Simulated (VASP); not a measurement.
# A VASP study of Hf2Sc (SCAN): structure first, properties next, part 3 of 4

What structure does Hf2Sc take at this level, and what are its properties? The cell is invented: it takes the structure of COD entry 4344350, LuSi2 (space group 191 there), with all of its atoms replaced by other elements, volume scaled by an estimate. It may not be a known or stable phase. Left out of this account: 1 further run (phonons: its modes failed a check).

VASP 6.6.1; SCAN; plane waves and PAW (Hf_pv, Sc_sv); invented cell.

Still holding for the runs below: This run has no spin polarisation. Its electron count is odd, so without a moment it is a metal by construction.

So far. Step 3 (Second relaxation): It ends with forces that vanish by symmetry and a pressure of -0.01 GPa. Step 4 (Single point with fields (SCAN)): In this run the pressure is -0.01 GPa, small enough to go on.

### 5. Bands along the symmetry lines (SCAN)

Levels along the symmetry lines show where the bands peak and cross; KPOINTS_OPT computes them in the converged potential.

INCAR

```
SYSTEM = Hf2Sc
PREC = Accurate
ENCUT = 400
EDIFF = 1E-06
NELM = 100
ISMEAR = 1
SIGMA = 0.2
LREAL = .FALSE.
ALGO = Normal
METAGGA = SCAN
LASPH = .TRUE.
NBANDS = 28
LORBIT = 11
LWAVE = .FALSE.
LCHARG = .FALSE.
```

POSCAR

```
Hf2Sc
1.0
    4.9095275368      0.0000000000      0.0000000000
   -2.4547637685      4.2517751938      0.0000000000
    0.0000000000      0.0000000000      3.1104313673
Hf Sc
2 1
Direct
    0.3333333300      0.6666666700      0.5000000000
    0.6666666700      0.3333333300      0.5000000000
    0.0000000000      0.0000000000      0.0000000000
```

KPOINTS

```
Automatic mesh
0
Gamma
6 6 9
0 0 0
```

KPOINTS_OPT

```
Line mode
16
Line-mode
Reciprocal
  0.00000000   0.00000000   0.00000000 GAMMA
  0.50000000   0.00000000   0.00000000 M

  0.50000000   0.00000000   0.00000000 M
  0.33333333   0.33333333   0.00000000 K

  0.33333333   0.33333333   0.00000000 K
  0.00000000   0.00000000   0.00000000 GAMMA

  0.00000000   0.00000000   0.00000000 GAMMA
  0.00000000   0.00000000   0.50000000 A

  0.00000000   0.00000000   0.50000000 A
  0.50000000   0.00000000   0.50000000 L

  0.50000000   0.00000000   0.50000000 L
  0.33333333   0.33333333   0.50000000 H

  0.33333333   0.33333333   0.50000000 H
  0.00000000   0.00000000   0.50000000 A

  0.50000000   0.00000000   0.50000000 L
  0.50000000   0.00000000   0.00000000 M

  0.33333333   0.33333333   0.00000000 K
  0.33333333   0.33333333   0.50000000 H
```

PAW data sets: Hf_pv and Sc_sv (PBE family, release 64).

Command:

```sh
> mpirun -np 1 vasp_std
```

The log of the run:

```text
[... set-up lines as in an earlier step ...]
 entering main loop
       N       E                     dE             d eps       ncg     rms          rms(c)
DAV:   1     0.730004175974E+02    0.73000E+02   -0.12592E+04  1960   0.919E+02
DAV:   2    -0.138229084305E+03   -0.21123E+03   -0.20136E+03  1960   0.333E+02
DAV:   3    -0.148756341856E+03   -0.10527E+02   -0.94853E+01  2896   0.635E+01
DAV:   4    -0.149248516607E+03   -0.49217E+00   -0.48089E+00  2956   0.125E+01
DAV:   5    -0.149257077900E+03   -0.85613E-02   -0.85533E-02  2556   0.139E+00    0.598E+01
DAV:   6    -0.139859282308E+03    0.93978E+01   -0.39103E+00  2516   0.190E+01    0.333E+01
DAV:   7    -0.139726631990E+03    0.13265E+00   -0.17972E+00  2964   0.100E+01    0.768E+00
DAV:   8    -0.139447395959E+03    0.27924E+00   -0.42399E-01  2748   0.657E+00    0.223E+00
DAV:   9    -0.139451419920E+03   -0.40240E-02   -0.59143E-02  2788   0.217E+00    0.474E-01
DAV:  10    -0.139450657301E+03    0.76262E-03   -0.53675E-03  2976   0.498E-01    0.123E-01
DAV:  11    -0.139450850011E+03   -0.19271E-03   -0.54053E-04  2612   0.168E-01    0.591E-02
DAV:  12    -0.139450890932E+03   -0.40922E-04   -0.96769E-05  2832   0.823E-02    0.216E-02
DAV:  13    -0.139450914255E+03   -0.23323E-04   -0.13698E-05  2300   0.241E-02    0.102E-02
DAV:  14    -0.139450926658E+03   -0.12403E-04   -0.16447E-06  2008   0.106E-02    0.410E-03
DAV:  15    -0.139450922890E+03    0.37681E-05   -0.21171E-07  1172   0.570E-03    0.126E-03
DAV:  16    -0.139450922701E+03    0.18900E-06   -0.86364E-08  1152   0.305E-03
   1 F= -.13945092E+03 E0= -.13945024E+03  d E =-.205330E-02
 Start KPOINTS_OPT (optional k-point list driver)
k-point batch [1-35\144]
       N       E                     dE             ncg
DAV:   1    -0.105528191854E+05   -0.25478E+05     1968
DAV:   2    -0.180482000876E+05   -0.74954E+04     1976
DAV:   3    -0.183942200469E+05   -0.34602E+03     2632
DAV:   4    -0.184115882216E+05   -0.17368E+02     2672
DAV:   5    -0.184121232521E+05   -0.53503E+00     2644
DAV:   6    -0.184121367826E+05   -0.13531E-01     2764
DAV:   7    -0.184121370985E+05   -0.31589E-03     2788
DAV:   8    -0.184121371015E+05   -0.29959E-05     2068
DAV:   9    -0.184121371016E+05   -0.91146E-07     1356
[...]
k-point batch [141-144\144]
       N       E                     dE             ncg
DAV:   1     0.236138702794E+05   -0.54701E+04      224
DAV:   2     0.228313820276E+05   -0.78249E+03      224
DAV:   3     0.227958883406E+05   -0.35494E+02      320
DAV:   4     0.227945330612E+05   -0.13553E+01      312
DAV:   5     0.227944934098E+05   -0.39651E-01      308
DAV:   6     0.227944915756E+05   -0.18342E-02      344
DAV:   7     0.227944915587E+05   -0.16931E-04      288
DAV:   8     0.227944915581E+05   -0.56750E-06      304
```

The job ended after 6.2 min (1 MPI rank of Intel Xeon Platinum 8375C at 2.90GHz (Ice Lake), shared host; peak memory 0.21 GiB).

Parts of OUTCAR (step 5):

```text
   k-points           NKPTS =     35   k-points in BZ     NKDIM =     35   number of bands    NBANDS=     28

   NELECT =      31.0000    total number of electrons

 E-fermi :   4.4158

 k-point     1 :       0.0000    0.0000    0.0000
  band No.  band energies     occupation
    ...
     11      -2.4456      2.00000
     12       2.6515      2.00000
     13       3.9697      2.00709
     14       3.9699      2.00711
     15       4.1165      2.05561
     16       4.5790      0.01189
     17       4.5791      0.01167
     18       6.4303     -0.00000
     19       7.0367     -0.00000
     20       7.0369     -0.00000
    ...

  Total       -0.0019538     -0.0019538     -0.0021824      0.0000000      0.0000000      0.0000000
  in kB       -0.0482122     -0.0482122     -0.0538523      0.0000000      0.0000000      0.0000000
  external PRESSURE =      -0.0500922 kB  Pullay stress =       0.0000000 kB

 POSITION                                       TOTAL-FORCE (eV/Angst)
 -----------------------------------------------------------------------------------
     -0.00000      2.83452      1.55522         0.000000     -0.000000      0.000000
      2.45476      1.41726      1.55522        -0.000000      0.000000      0.000000
      0.00000      0.00000      0.00000         0.000000      0.000000      0.000000
 -----------------------------------------------------------------------------------
    total drift:                               -0.000000      0.000000     -0.000000

  FREE ENERGIE OF THE ION-ELECTRON SYSTEM (eV)
  ---------------------------------------------------
  free  energy   TOTEN  =      -139.4509227011 eV

  energy  without entropy=     -139.4488694023  energy(sigma->0) =     -139.45023827

[... 8 parts as in an earlier step ...]

[... 8 further parts left out ...]
```

Spin-orbit coupling is off here; with elements this heavy it splits and shifts levels by tenths of an eV or more.

This step gave:

```
SCF cycles : 16
bands      : 28
pressure   : -0.005009 GPa
```

Electronic bands along the path, in eV, zero at the Fermi level; # counts the bands kept:

| point | #3 | #4 | #5 | #6 | #7 | #8 | #9 | #10 |
| --- | --- | --- | --- | --- | --- | --- | --- | --- |
| Γ | -0.45 | -0.45 | -0.30 | 0.16 | 0.16 | 2.01 | 2.62 | 2.62 |
| 0.53 of the way | -2.05 | -0.91 | -0.47 | 0.88 | 0.89 | 1.86 | 2.02 | 2.18 |
| M | -2.84 | -0.25 | -0.09 | 0.26 | 1.13 | 1.46 | 1.80 | 1.90 |
| 0.53 of the way | -3.01 | -0.03 | 0.00 | 0.34 | 1.07 | 1.14 | 1.67 | 2.11 |
| K | -3.24 | 0.11 | 0.11 | 0.42 | 0.99 | 0.99 | 1.47 | 2.61 |
| 0.47 of the way | -2.35 | -0.81 | -0.21 | 0.56 | 1.17 | 1.62 | 1.92 | 2.31 |
| Γ | -0.45 | -0.45 | -0.30 | 0.16 | 0.16 | 2.01 | 2.62 | 2.62 |
| 0.47 of the way | -0.92 | -0.92 | -0.69 | -0.69 | 1.89 | 2.29 | 2.29 | 2.55 |
| A | -1.98 | -1.34 | -0.98 | -0.98 | 1.76 | 1.76 | 2.40 | 2.40 |
| 0.47 of the way | -1.93 | -1.25 | -0.79 | -0.77 | 1.60 | 1.82 | 1.99 | 2.23 |
| L | -1.85 | -0.72 | -0.56 | -0.53 | 0.69 | 1.40 | 1.91 | 2.17 |
| 0.47 of the way | -1.54 | -1.01 | -0.69 | -0.18 | 0.22 | 1.61 | 1.94 | 2.61 |
| H | -1.26 | -1.08 | -1.04 | -1.04 | 1.19 | 1.19 | 1.92 | 1.92 |
| 0.47 of the way | -1.63 | -1.16 | -0.82 | -0.53 | 1.21 | 1.68 | 1.93 | 2.43 |
| A | -1.98 | -1.34 | -0.98 | -0.98 | 1.76 | 1.76 | 2.40 | 2.40 |
| jump to L | -1.85 | -0.72 | -0.56 | -0.53 | 0.69 | 1.40 | 1.91 | 2.17 |
| 0.53 of the way | -1.98 | -0.56 | -0.31 | 0.07 | 0.65 | 1.30 | 1.71 | 2.10 |
| M | -2.84 | -0.25 | -0.09 | 0.26 | 1.13 | 1.46 | 1.80 | 1.90 |
| jump to K | -3.24 | 0.11 | 0.11 | 0.42 | 0.99 | 0.99 | 1.47 | 2.61 |
| 0.47 of the way | -2.69 | -0.94 | 0.36 | 0.36 | 0.74 | 0.74 | 1.87 | 2.09 |
| H | -1.26 | -1.08 | -1.04 | -1.04 | 1.19 | 1.19 | 1.92 | 1.92 |

Of the projections kept (Hf, Sc), the largest for each band there; the rest of the weight can lie on other orbitals:

| point | #3 | #4 | #5 | #6 | #7 | #8 | #9 | #10 |
| --- | --- | --- | --- | --- | --- | --- | --- | --- |
| Γ | Hf 0.86 | Hf 0.86 | Hf 1.00 | Hf 0.67 | Hf 0.67 | Sc 0.68 | Hf 0.59 | Hf 0.59 |
| M | Hf 0.68 | Hf 0.96 | Hf 0.99 | Hf 0.81 | Sc 0.68 | Hf 0.84 | Sc 0.76 | Hf 0.60 |
| K | Hf 0.61 | Hf 0.92 | Hf 0.92 | Hf 0.94 | Hf 0.67 | Hf 0.67 | Sc 0.94 | Hf 0.98 |
| Γ | Hf 0.86 | Hf 0.86 | Hf 1.00 | Hf 0.67 | Hf 0.67 | Sc 0.68 | Hf 0.59 | Hf 0.59 |
| A | Hf 0.77 | Hf 0.65 | Hf 0.51 | Hf 0.51 | Hf 0.88 | Hf 0.88 | Hf 1.00 | Hf 1.00 |
| L | Hf 0.93 | Hf 0.90 | Hf 0.56 | Hf 0.91 | Hf 0.87 | Sc 0.62 | Sc 0.81 | Hf 0.70 |

There is no gap at this level.

### 6. Total and projected DOS (SCAN)

A density of states needs more k-points than a total energy; ISMEAR = -5 takes tetrahedra, and LORBIT projects the states on the PAW spheres. The mesh is finer than in the run before.

INCAR, as its differences from that of step 5:

```diff
@@ -5,3 +5,3 @@
 NELM = 100
-ISMEAR = 1
+ISMEAR = -5
 SIGMA = 0.2
@@ -15 +15,2 @@
 LCHARG = .FALSE.
+NEDOS = 2001
```

POSCAR is that of step 5.

KPOINTS

```
Automatic mesh
0
Gamma
9 9 13
0 0 0
```

Command:

```sh
> mpirun -np 1 vasp_std
```

The log of the run:

```text
[... set-up lines as in an earlier step ...]
 entering main loop
       N       E                     dE             d eps       ncg     rms          rms(c)
DAV:   1     0.705657506932E+02    0.70566E+02   -0.12622E+04  4768   0.918E+02
DAV:   2    -0.138268702975E+03   -0.20883E+03   -0.19916E+03  4732   0.332E+02
DAV:   3    -0.148810704553E+03   -0.10542E+02   -0.95868E+01  6896   0.642E+01
DAV:   4    -0.149270629057E+03   -0.45992E+00   -0.44883E+00  6980   0.121E+01
DAV:   5    -0.149277704478E+03   -0.70754E-02   -0.70798E-02  6236   0.147E+00    0.598E+01
DAV:   6    -0.139861486553E+03    0.94162E+01   -0.38861E+00  6044   0.190E+01    0.338E+01
DAV:   7    -0.139691259907E+03    0.17023E+00   -0.17694E+00  7148   0.939E+00    0.658E+00
DAV:   8    -0.139466176801E+03    0.22508E+00   -0.36424E-01  6680   0.615E+00    0.217E+00
DAV:   9    -0.139467244845E+03   -0.10680E-02   -0.55950E-02  6720   0.207E+00    0.409E-01
DAV:  10    -0.139467167281E+03    0.77563E-04   -0.43600E-03  7028   0.464E-01    0.113E-01
DAV:  11    -0.139467248174E+03   -0.80892E-04   -0.52601E-04  6416   0.169E-01    0.888E-02
DAV:  12    -0.139467244561E+03    0.36129E-05   -0.79631E-05  6824   0.768E-02    0.154E-02
DAV:  13    -0.139467258397E+03   -0.13836E-04   -0.12288E-05  6420   0.243E-02    0.842E-03
DAV:  14    -0.139467267328E+03   -0.89310E-05   -0.18338E-06  5268   0.104E-02    0.314E-03
DAV:  15    -0.139467262625E+03    0.47029E-05   -0.27570E-07  2864   0.469E-03    0.153E-03
DAV:  16    -0.139467262959E+03   -0.33407E-06   -0.64249E-08  2776   0.247E-03
   1 F= -.13946726E+03 E0= -.13946726E+03  d E =0.000000E+00
 -----------------------------------------------------------------------------
|                                                                             |
|           W    W    AA    RRRRR   N    N  II  N    N   GGGG   !!!           |
|           W    W   A  A   R    R  NN   N  II  NN   N  G    G  !!!           |
|           W    W  A    A  R    R  N N  N  II  N N  N  G       !!!           |
|           W WW W  AAAAAA  RRRRR   N  N N  II  N  N N  G  GGG   !            |
|           WW  WW  A    A  R   R   N   NN  II  N   NN  G    G                |
|           W    W  A    A  R    R  N    N  II  N    N   GGGG   !!!           |
|                                                                             |
|     Tetrahedron method does not include variations of the Fermi             |
|     occupations, so forces and stress will be inaccurate. We suggest        |
|     using a different smearing scheme ISMEAR = 1 or 2 for metals in         |
|     relaxations.                                                            |
|                                                                             |
 -----------------------------------------------------------------------------
```

Wall time 4.3 min (1 MPI rank); peak memory 0.23 GiB.

OUTCAR, selected parts (step 6):

```text
   k-points           NKPTS =     84   k-points in BZ     NKDIM =     84   number of bands    NBANDS=     28

   NELECT =      31.0000    total number of electrons

 E-fermi :   4.4109

 k-point     1 :       0.0000    0.0000    0.0000
  band No.  band energies     occupation
    ...
     11      -2.4456      2.00000
     12       2.6514      2.00000
     13       3.9700      2.00000
     14       3.9701      2.00000
     15       4.1305      2.00000
     16       4.5751      0.00000
     17       4.5752      0.00000
     18       6.4140      0.00000
     19       7.0317      0.00000
     20       7.0319      0.00000
    ...

  Total       -0.0037951     -0.0037951      0.2073168      0.0000000      0.0000000      0.0000000
  in kB       -0.0936493     -0.0936493      5.1158119      0.0000000      0.0000000      0.0000000
  external PRESSURE =       1.6428377 kB  Pullay stress =       0.0000000 kB

 POSITION                                       TOTAL-FORCE (eV/Angst)
 -----------------------------------------------------------------------------------
     -0.00000      2.83452      1.55522         0.000000     -0.000000      0.000000
      2.45476      1.41726      1.55522        -0.000000      0.000000      0.000000
      0.00000      0.00000      0.00000        -0.000000     -0.000000      0.000000
 -----------------------------------------------------------------------------------
    total drift:                               -0.000000      0.000000     -0.000000

  FREE ENERGIE OF THE ION-ELECTRON SYSTEM (eV)
  ---------------------------------------------------
  free  energy   TOTEN  =      -139.4672629593 eV

  energy  without entropy=     -139.4672629593  energy(sigma->0) =     -139.46726296

[... 6 parts as in an earlier step ...]

[... 10 further parts left out ...]
```

With tetrahedra the forces and stress of a metal are not exact derivatives of the energy.

Numbers from this step:

| Quantity | Value |
| --- | --- |
| irreducible k-points | 84 |
| free energy (TOTEN) | -139.4673 eV |
| Fermi energy | 4.411 eV |
| pressure | 0.1643 GPa |
| DOS at the Fermi level | 2.750 states/eV/cell |

The density of states has structure finer than the step of the table below, so its rows give means over 0.5 eV, whole bins alone (the curve runs from -12.0 to 3.19 eV). Peaks (eV: height): total -1.18: 5.21, -0.34: 6.11, 1.96: 9.76, 2.06: 10.6; Hf d -1.18: 2.32, -0.28: 2.46, 2.06: 3.85, 2.26: 3.30; Sc d 1.66: 1.70, 1.96: 4.11, 2.06: 3.43, 2.66: 1.37; Hf p -0.34: 0.545, 1.06: 0.520, 2.06: 1.18, 2.26: 0.910.

States under -12.0 eV and over 3.2 eV are left out. Density of states against energy, zero at the Fermi level; means over each step; values in states/eV/cell:

| energy (eV) | total | Hf d | Sc d | Hf p |
| --- | --- | --- | --- | --- |
| -7.5 | 0 | 0 | 0 | 0 |
| -7.0 | 0.00372 | 0 | 0 | 2.0e-5 |
| -6.5 | 0.130 | 7.9e-5 | 0 | 0.00209 |
| -6.0 | 0.238 | 0.00117 | 3.6e-4 | 0.00793 |
| -5.5 | 0.336 | 0.00374 | 0.00125 | 0.0166 |
| -5.0 | 0.459 | 0.00975 | 0.00329 | 0.0286 |
| -4.5 | 0.637 | 0.0222 | 0.00798 | 0.0457 |
| -4.0 | 0.570 | 0.0308 | 0.0136 | 0.0483 |
| -3.5 | 0.875 | 0.0772 | 0.0378 | 0.0801 |
| -3.0 | 1.43 | 0.248 | 0.0815 | 0.123 |
| -2.5 | 2.29 | 0.590 | 0.157 | 0.169 |
| -2.0 | 2.34 | 0.741 | 0.201 | 0.159 |
| -1.5 | 2.67 | 0.944 | 0.236 | 0.228 |
| -1.0 | 3.30 | 1.39 | 0.349 | 0.233 |
| -0.5 | 4.99 | 1.97 | 0.662 | 0.472 |
| 0.0 | 2.97 | 1.37 | 0.314 | 0.273 |
| 0.5 | 1.97 | 0.724 | 0.260 | 0.302 |
| 1.0 | 2.72 | 0.945 | 0.589 | 0.350 |
| 1.5 | 3.78 | 1.18 | 1.34 | 0.232 |
| 2.0 | 6.70 | 2.53 | 2.06 | 0.677 |
| 2.5 | 3.18 | 1.37 | 0.947 | 0.301 |

The finer mesh and the other smearing move the Fermi level by -0.00 eV from the 6×6×9 run, a small shift, which tests the Fermi level alone. Of the states within 0.3 eV of the Fermi level, the largest shares in the PAW spheres are Hf d 45 %, Sc d 11 % and Hf p 9 %. The rest lies in smaller channels or between the spheres.

### 7. Volume scan with SCAN, volume scale 0.94

An equation of state needs energies on both sides of the minimum, all on one mesh and cutoff.

INCAR

```
SYSTEM = Hf2Sc
PREC = Accurate
ENCUT = 400
EDIFF = 1E-06
NELM = 100
ISMEAR = 1
SIGMA = 0.2
LREAL = .FALSE.
ALGO = Normal
METAGGA = SCAN
LASPH = .TRUE.
NBANDS = 21
LORBIT = 11
LWAVE = .FALSE.
LCHARG = .FALSE.
ISIF = 2
```

POSCAR

```
Hf2Sc
1.0
    4.8093049754      0.0000000000      0.0000000000
   -2.4046524878      4.1649799172      0.0000000000
    0.0000000000      0.0000000000      3.0469353595
Hf Sc
2 1
Direct
    0.3333333300      0.6666666700      0.5000000000
    0.6666666700      0.3333333300      0.5000000000
    0.0000000000      0.0000000000      0.0000000000
```

KPOINTS

```
Automatic mesh
0
Gamma
6 6 9
0 0 0
```

Command:

```sh
> mpirun -np 1 vasp_std
```

The log of the run:

```text
[... set-up lines as in an earlier step ...]
 entering main loop
       N       E                     dE             d eps       ncg     rms          rms(c)
DAV:   1     0.945515561480E+02    0.94552E+02   -0.13509E+04  1486   0.124E+03
DAV:   2    -0.132555935629E+03   -0.22711E+03   -0.22137E+03  1475   0.455E+02
DAV:   3    -0.148282265951E+03   -0.15726E+02   -0.14231E+02  2298   0.880E+01
DAV:   4    -0.149065709229E+03   -0.78344E+00   -0.74190E+00  2119   0.172E+01
DAV:   5    -0.149094308760E+03   -0.28600E-01   -0.28292E-01  2100   0.278E+00    0.622E+01
DAV:   6    -0.139761324426E+03    0.93330E+01   -0.56830E+00  2162   0.254E+01    0.331E+01
DAV:   7    -0.139599429299E+03    0.16190E+00   -0.28050E+00  2388   0.129E+01    0.959E+00
DAV:   8    -0.139370584907E+03    0.22884E+00   -0.91022E-01  2276   0.807E+00    0.296E+00
DAV:   9    -0.139372818833E+03   -0.22339E-02   -0.56699E-02  2209   0.247E+00    0.120E+00
DAV:  10    -0.139371838785E+03    0.98005E-03   -0.71513E-03  2186   0.652E-01    0.169E-01
DAV:  11    -0.139372065816E+03   -0.22703E-03   -0.71946E-04  1798   0.242E-01    0.106E-01
DAV:  12    -0.139372092972E+03   -0.27156E-04   -0.88365E-05  1936   0.699E-02    0.314E-02
DAV:  13    -0.139372135623E+03   -0.42651E-04   -0.31867E-05  2213   0.493E-02    0.107E-02
DAV:  14    -0.139372131104E+03    0.45189E-05   -0.23753E-06  1556   0.154E-02    0.268E-03
DAV:  15    -0.139372130337E+03    0.76722E-06   -0.23728E-07  1060   0.555E-03
   1 F= -.13937213E+03 E0= -.13937181E+03  d E =-.972501E-03
```

It took 2.3 min on 1 MPI rank; peak memory 0.18 GiB.

From OUTCAR (step 7):

```text
   ENCUT  =  400.0 eV  29.40 Ry    5.42 a.u.   7.84  7.84  4.97*2*pi/ulx,y,z

   NELECT =      31.0000    total number of electrons

 E-fermi :   4.7920

 k-point     1 :       0.0000    0.0000    0.0000
  band No.  band energies     occupation
    ...
     11      -2.1867      2.00000
     12       2.8805      2.00000
     13       4.3999      2.01813
     14       4.4000      2.01816
     15       4.5508      2.07081
     16       5.0680     -0.06496
     17       5.0681     -0.06493
     18       6.9318     -0.00000
     19       7.5731     -0.00000
     20       7.5733     -0.00000
    ...

  Total        2.3859028      2.3859024      2.2671002     -0.0000000      0.0000000     -0.0000000
  in kB       62.6332378     62.6332268     59.5145062     -0.0000000      0.0000000     -0.0000000
  external PRESSURE =      61.5936569 kB  Pullay stress =       0.0000000 kB

 POSITION                                       TOTAL-FORCE (eV/Angst)
 -----------------------------------------------------------------------------------
     -0.00000      2.77665      1.52347        -0.000000      0.000000      0.000000
      2.40465      1.38833      1.52347        -0.000000      0.000000      0.000000
      0.00000      0.00000      0.00000         0.000000      0.000000      0.000000
 -----------------------------------------------------------------------------------
    total drift:                               -0.000000      0.000000     -0.000000

  FREE ENERGIE OF THE ION-ELECTRON SYSTEM (eV)
  ---------------------------------------------------
  free  energy   TOTEN  =      -139.3721303368 eV

  energy  without entropy=     -139.3711578362  energy(sigma->0) =     -139.37180617

[... 4 parts as in an earlier step ...]

[... 12 further parts left out ...]
```

The scan keeps the cell's shape and the fractional positions fixed.

Numbers from this step:

```
SCF cycles              : 15
bands                   : 21
irreducible k-points    : 35
free energy (TOTEN)     : -139.3721 eV
energy at zero smearing : -139.3718 eV
Fermi energy            : 4.792 eV
pressure                : 6.159 GPa
```

The pressure here is 6.16 GPa.

[end of part 3 of 4]

[Lines on the potential files, build, host, timing and source positions are cut from VASP's logs without a mark.]

[Logs are printed without paths, hosts, clocks, repeated set-up lines and the standing remarks that a program may print on its own settings, such as how far it seeks lower states.]

[Hosts, paths, dates, database ids (printed as entryN), source tags and the programs' standing remarks are cut or masked in the printed files.]

[A measured line is paired with the nearest computed mode of its activity, which favours agreement.]

[In band tables of VASP the shares of atoms and orbitals are scaled to a sum of 1 inside the atoms' spheres.]
